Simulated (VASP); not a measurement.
# K2TeCl6 in VASP: a series of runs

The runs below take K2TeCl6 through single point, molecular dynamics, with PBE.

All numbers are computed with VASP 6.6.1; they aren't measurements. Logs are shortened: lines on timing, memory, paths and dates and some standing lists are left out, and cuts for length are marked.

## Step 1: The cell of the first run

The cell holds a disordered packing, 9 atoms: a = 7.387 Å, b = 5.637 Å, c = 6.553 Å, α = 101.52°, β = 93.32°, γ = 97.27°.

## Step 2: Single point, PBE

Contents of INCAR:

```
ALGO = Normal ; EDIFF = 1E-7
ENCUT = 520 ; GGA = PE
ISIF = 2 ; ISMEAR = -1
LASPH = True ; LCHARG = False
LREAL = False ; LWAVE = False
NBANDS = 43 ; NELM = 100
PREC = Accurate ; SIGMA = 0.05
```

Contents of KPOINTS:

```
k-points
0
Gamma
  2 3 3
```

Contents of POSCAR:

```
K2TeCl6
1.0
    7.3777730000     -0.3526120000      0.1263640000
   -0.4301830000      5.4193780000     -1.4910160000
   -0.4723630000      0.3961280000      6.5242670000
Te K Cl
1 2 6
Direct
    0.2493781310      0.4515298855      0.3873308474
    0.8761605333      0.4677049511      0.9308324469
    0.2408333759      0.0024343006      0.7705573534
    0.6637465250      0.8543095882      0.7187030511
    0.1487180224      0.9256662236      0.2476335726
    0.4974396091      0.9437148195      0.3635285675
    0.6371293943      0.4273259657      0.4463192008
    0.3950697307      0.5938503227      0.0210208658
    0.8281503517      0.0852973224      0.2585889390
```

Potentials or basis: VASP PAW PBE potentials, release 64 (Te, K_sv, Cl).

The run is started by

```
$ cat potpaw_PBE.64/Te/POTCAR potpaw_PBE.64/K_sv/POTCAR potpaw_PBE.64/Cl/POTCAR > POTCAR
$ mpirun -np 1 vasp_std > vasp.out
```

OUTCAR:

```text
EDIFF = 1E-7
   ENCUT = 520
   GGA = PE
   ISIF = 2
   ISMEAR = -1
   LASPH = True
   LREAL = False
   NELM = 100
   PREC = Accurate

 ion  position               nearest neighbor table
   1  0.249  0.452  0.387-   7 2.89   8 2.90   5 2.91   5 3.15   6 3.16   3 3.59
   2  0.876  0.468  0.931-
   3  0.241  0.002  0.771-   1 3.59
   4  0.664  0.854  0.719-
   5  0.149  0.926  0.248-   6 2.63   9 2.64   1 2.91   1 3.15
   6  0.497  0.944  0.364-   5 2.63   9 2.65   1 3.16
   7  0.637  0.427  0.446-   1 2.89
   8  0.395  0.594  0.021-   1 2.90
   9  0.828  0.085  0.259-   5 2.64   6 2.65

  LATTYP: Found a triclinic cell.
 ALAT       =    15.4482519444
 B/A-ratio  =     0.9882506988
 C/A-ratio  =     1.1313290626
 COS(alpha) =     0.0016924797
 COS(beta)  =     0.6091720183
 COS(gamma) =     0.7914718313

  Lattice vectors:

 A1 = (  -6.9897700000, -10.0900160000,   9.3799350000)
 A2 = (  -0.5145430000,  -4.6271220000,  14.5395500000)
 A3 = ( -13.4228170000, -10.5296600000,  -3.7949630000)

Analysis of symmetry for initial positions (statically):
=====================================================================
 Subroutine PRICEL returns:
 Original cell was already a primitive cell.

 Routine SETGRP: Setting up the symmetry group for a
 triclinic supercell.

 Subroutine GETGRP returns: Found  1 space group operations
 (whereof  1 operations were pure point group operations)
 out of a pool of  2 trial point group operations.

The static configuration has the point symmetry C_1 .

Analysis of symmetry for dynamics (positions and initial velocities):
=====================================================================
 Subroutine PRICEL returns:
 Original cell was already a primitive cell.

 Routine SETGRP: Setting up the symmetry group for a
 triclinic supercell.

 Subroutine GETGRP returns: Found  1 space group operations
 (whereof  1 operations were pure point group operations)
 out of a pool of  2 trial point group operations.

The dynamic configuration has the point symmetry C_1 .

 Subroutine INISYM returns: Found  1 space group operations
 (whereof  1 operations are pure point group operations),
 and found     1 'primitive' translations

----------------------------------------------------------------------------------------

                                     Primitive cell

  volume of cell :     264.2809

  direct lattice vectors                    reciprocal lattice vectors
     7.377773000 -0.352612000  0.126364000     0.136022329  0.013284841  0.009041540
    -0.430183000  5.419378000 -1.491016000     0.008894291  0.182359953 -0.010428229
    -0.472363000  0.396128000  6.524267000    -0.000601875  0.041418121  0.150715601

  length of vectors
     7.387275379  5.637184052  6.553327711     0.136968283  0.182874298  0.156304239

  position of ions in fractional coordinates (direct lattice)
     0.249378131  0.451529886  0.387330847
     0.876160533  0.467704951  0.930832447
     0.240833376  0.002434301  0.770557353
     0.663746525  0.854309588  0.718703051
     0.148718022  0.925666224  0.247633573
     0.497439609  0.943714820  0.363528567
     0.637129394  0.427325966  0.446319201
     0.395069731  0.593850323  0.021020866
     0.828150352  0.085297322  0.258588939

  ion indices of the primitive-cell ions
   primitive index   ion index
                 1           1
                 2           2
                 3           3
                 4           4
                 5           5
                 6           6
                 7           7
                 8           8
                 9           9

----------------------------------------------------------------------------------------

 KPOINTS: k-points

Automatic generation of k-mesh.
 Grid dimensions read from file:
 generate k-points for:    2    3    3

 Generating k-lattice:

  Cartesian coordinates                     Fractional coordinates (reciprocal lattice)
     0.068011165  0.006642420  0.004520770     0.500000000 -0.000000000  0.000000000
     0.002964764  0.060786651 -0.003476076    -0.000000000  0.333333333  0.000000000
    -0.000200625  0.013806040  0.050238534     0.000000000  0.000000000  0.333333333

  Length of vectors
     0.068484141  0.060958099  0.052101413

  Shift w.r.t. Gamma in fractional coordinates (k-lattice)
     0.000000000  0.000000000  0.000000000

 Subroutine IBZKPT returns following result:
 ===========================================

 Found     10 irreducible k-points:

 Following reciprocal coordinates:
            Coordinates               Weight
  0.000000  0.000000  0.000000      1.000000
  0.500000 -0.000000 -0.000000      1.000000
  0.000000  0.333333  0.000000      2.000000
  0.500000  0.333333 -0.000000      2.000000
 -0.000000  0.000000  0.333333      2.000000
  0.500000  0.000000  0.333333      2.000000
  0.000000  0.333333  0.333333      2.000000
  0.500000  0.333333  0.333333      2.000000
 -0.000000 -0.333333  0.333333      2.000000
  0.500000 -0.333333  0.333333      2.000000
   k-points           NKPTS =     10   k-points in BZ     NKDIM =     10   number of bands    NBANDS=     43
   number of dos      NEDOS =    301   number of ions     NIONS =      9
   total plane-waves  NPLWV = 117600
   dimension x,y,z NGX =    56 NGY =   42 NGZ =   50
   dimension x,y,z NGXF=   112 NGYF=   84 NGZF=  100
   ions per type =               1   2   6
   NGX,Y,Z   is equivalent  to a cutoff of  12.60, 12.39, 12.68 a.u.
   NGXF,Y,Z  is equivalent  to a cutoff of  25.20, 24.77, 25.37 a.u.
 SYSTEM =  unknown system
   PREC   = accura    normal or accurate (medium, high low for compatibility)
   ISTART =      0    job   : 0-new  1-cont  2-samecut
   ICHARG =      2    charge: 1-file 2-atom 10-const
   ISPIN  =      1    spin polarized calculation?
   LNONCOLLINEAR =      F non collinear calculations
   LSORBIT =      F    spin-orbit coupling
   LASPH  =      T    aspherical Exc in radial PAW
   ENCUT  =  520.0 eV  38.22 Ry    6.18 a.u.  13.74 10.48 12.18*2*pi/ulx,y,z
   NELM   =    100;   NELMIN=  2; NELMDL= -5     # of ELM steps
   EDIFF  = 0.1E-06   stopping-criterion for ELM
   LREAL  =      F    real-space projection
   EDIFFG = 0.1E-05   stopping-criterion for IOM
   NSW    =      0    number of steps for IOM
   IBRION =     -1    ionic relax: 0-MD 1-quasi-New 2-CG
   NFREE  =      0    steps in history (QN), initial steepest desc. (CG)
   ISIF   =      2    stress and relaxation
   ISYM   =      2    0-nonsym 1-usesym 2-fastsym
   POTIM  = 0.5000    time-step for ionic-motion
   TEBEG  =    0.0;   TEEND  =   0.0 temperature during run
   PSTRESS=    0.0 pullay stress
   NELECT =      66.0000    total number of electrons
   NUPDOWN=      -1.0000    fix difference up-down
   EMIN   =  10.00;   EMAX   =-10.00  energy-range for DOS
   EFERMI =   0.00;   METHOD = LEGACY
   ISMEAR =    -1;   SIGMA  =   0.05  broadening in eV -4-tet -1-fermi 0-gaus
   EFERMI_NEDOS =   21; number of points for ismear=-14 and -15
   IALGO  =     38    algorithm
   IMIX   =      4    mixing-type and parameters
     AMIX     =   0.40;   BMIX     =  1.00
     AMIX_MAG =   1.60;   BMIX_MAG =  1.00
  volume/ion in A,a.u.               =      29.36       198.16
  Fermi-wavevector in a.u.,A,eV,Ry     =   1.030942  1.948198 14.460835  1.062841
  Thomas-Fermi vector in A             =   2.165065
   LORBIT       =      0    0 simple, 1 ext, 2 COOP (PROOUT), +10 PAW based schemes
   GGA     = PE    functional components
   LHFCALC =     F    Hartree Fock is set to
   AEXX    =    0.0000 exact exchange contribution
   IVDW    =     0    specifies the selected vdW correction
   LEPSILON=     F    determine dielectric tensor
   LRPA    =     F    only Hartree local field effects (RPA)
 non-spin polarized calculation
  energy-cutoff  :      520.00
  volume of cell :      264.28
 maximum number of plane-waves:      7153
 NGX is ok and might be reduce to    56
   NGX = 27   NGY = 21   NGZ = 25

 number of electron      66.0000000 magnetization

 Free energy of the ion-electron system (eV)
  ---------------------------------------------------
  ext. energy  EPLUGINS =         0.00000000
  ---------------------------------------------------
  free energy    TOTEN  =       -19.14232078 eV

  energy without entropy =      -19.07298653  energy(sigma->0) =      -19.10765365

 E-fermi :   1.5044     XC(G=0):  -7.9913

 val. band max:        1.4876824224   @ k =   0.5000  -0.0000  -0.0000
 cond. band min:       1.5049992813   @ k =   0.5000   0.3333   0.3333
 fundamental gap:      0.0173168590
 Fermi energy:         1.5044272404

 k-point     1 :       0.0000    0.0000    0.0000
  band No.  band energies     occupation
      1     -28.5961      2.00000
      2     -28.5027      2.00000
      3     -14.5904      2.00000
      4     -13.6792      2.00000
      5     -12.9851      2.00000
      6     -12.5983      2.00000
[... 35 lines left out ...]
     42       7.6324      0.00000
     43       7.8189      0.00000

 k-point     2 :       0.5000   -0.0000   -0.0000
  band No.  band energies     occupation
      1     -28.5961      2.00000
      2     -28.5027      2.00000
      3     -14.3949      2.00000
      4     -14.0561      2.00000
      5     -12.8955      2.00000
      6     -12.6231      2.00000
[... 35 lines left out ...]
     42       7.6423      0.00000
     43       8.3152      0.00000

 k-point     3 :       0.0000    0.3333    0.0000
  band No.  band energies     occupation
      1     -28.5958      2.00000
      2     -28.5028      2.00000
      3     -14.4792      2.00000
      4     -13.6260      2.00000
      5     -13.1758      2.00000
      6     -12.7223      2.00000
[... 275 lines left out ...]
      6     -12.7450      2.00000
[... 35 lines left out ...]
     42       7.9150      0.00000
     43       8.2304      0.00000

 k-point    10 :       0.5000   -0.3333    0.3333
  band No.  band energies     occupation
      1     -28.5958      2.00000
      2     -28.5028      2.00000
      3     -14.2943      2.00000
      4     -13.9619      2.00000
      5     -13.2042      2.00000
      6     -12.7115      2.00000
[... 35 lines left out ...]
     42       8.0370      0.00000
     43       8.3028      0.00000

------------------------ aborting loop because EDIFF is reached ----------------------------------------

  FORCE on cell =-STRESS in cart. coord.  units (eV):
  Direction    XX          YY          ZZ          XY          YZ          ZX
  --------------------------------------------------------------------------------------
  -------------------------------------------------------------------------------------
  Total        3.7788284      4.5486287      3.6458993     -2.4808224      2.8466093      0.2432724
  in kB       22.9087815     27.5756214     22.1029121    -15.0397456     17.2572935      1.4748154
  external PRESSURE =      24.1957716 kB  Pullay stress =       0.0000000 kB

 VOLUME and BASIS-vectors are now :
 -----------------------------------------------------------------------------
  energy-cutoff  :      520.00
  volume of cell :      264.28
      direct lattice vectors                 reciprocal lattice vectors
     7.377773000 -0.352612000  0.126364000     0.136022329  0.013284841  0.009041540
    -0.430183000  5.419378000 -1.491016000     0.008894291  0.182359953 -0.010428229
    -0.472363000  0.396128000  6.524267000    -0.000601875  0.041418121  0.150715601

 POSITION                                       TOTAL-FORCE (eV/Angst)
 -----------------------------------------------------------------------------------
      1.46265      2.51251      1.88532         0.587129      0.423028     -0.774274
      5.82322      2.59445      5.48636        -0.549496      0.016813      0.086214
      1.41178      0.23351      5.05412         0.430378      0.078213      0.145133
      4.18997      4.68048      3.49910         0.718956      0.726149      1.094471
      0.58203      5.06219      0.25424        -0.680811      0.388586      0.315487
      3.09231      5.08295      1.02752        -1.005106     -0.272245      0.737245
      4.30594      2.26798      2.35527        -0.327895      0.003184     -0.099231
      2.64934      3.08732     -0.69837        -0.125850     -1.764071     -1.238425
      5.95106      0.27268      1.66457         0.952695      0.400342     -0.266619
 -----------------------------------------------------------------------------------
    total drift:                                0.000330     -0.000027      0.000205

  FREE ENERGIE OF THE ION-ELECTRON SYSTEM (eV)
  ---------------------------------------------------
  free  energy   TOTEN  =       -19.1423207756 eV

  energy  without entropy=      -19.0729865266  energy(sigma->0) =      -19.10765365
```

Run time: 92 s. Hardware: 1 thread of Intel Xeon 6975P-C (Granite Rapids), shared host; peak memory 0.38 GiB.

What came out:

```yaml
Free_energy: -19.1423 eV
Pressure: 2.4 GPa
Largest_force: 2.159 eV/Å
Band_gap_on_the_k_mesh: zero (bands 33 and 34 overlap by 0.08 eV)
```

Forces on the atoms (eV/Å):
```
Te   0.587  0.423 -0.774
K   -0.549  0.017  0.086
K    0.430  0.078  0.145
Cl   0.719  0.726  1.094
Cl  -0.681  0.389  0.315
Cl  -1.005 -0.272  0.737
Cl  -0.328  0.003 -0.099
Cl  -0.126 -1.764 -1.238
Cl   0.953  0.400 -0.267
```

Caveat: the k points lie up to 0.43 Å⁻¹ apart; spin-orbit coupling is left out, which moves the levels of the heavy elements.

(Continued in part 2 of 2.)

The gap in the log of VASP goes by the Fermi energy; the results here count the filled bands.